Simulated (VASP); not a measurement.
Here is the system:

```yaml
crystal:
  lattice:
    - [1.49973, -2.64981, 0.00000]
    - [1.49973, 2.64981, 0.00000]
    - [0.00000, 0.00000, 3.21640]
  atoms:
    - { symbol: Al, position: [0.00000, 0.00000, 0.00000] }
    - { symbol: B, position: [0.33333, 0.66667, 0.50000] }
    - { symbol: B, position: [0.67887, 0.34553, 0.50000] }
```

The numbers are results of PBE GGA, VASP's PBE PAW potentials (set 64) (plane waves; VASP), not measurements. Run with 520 eV cut-off, 11×11×9 Γ-centred mesh, first-order Methfessel-Paxton smearing of 0.10 eV, potentials Al B.

Question: Estimate the energy per atom (σ→0), largest force, band gap (on the k-mesh) with the smallest direct gap where there is one.

Answer: 
```yaml
band gap (on the k-mesh): none (metal, semimetal or under 0.01 eV)
energy per atom (σ→0): -5.746 eV/atom
largest_force: 0.01377 Ha/bohr
```

Only differences to runs with the same potentials and settings are physical.

The compound is AlB2 in the AlB2 type structure. The cell was not relaxed at this level, atoms are displaced from their ideal sites. The electron count is odd and the run is not spin-polarised, which forces a metal.
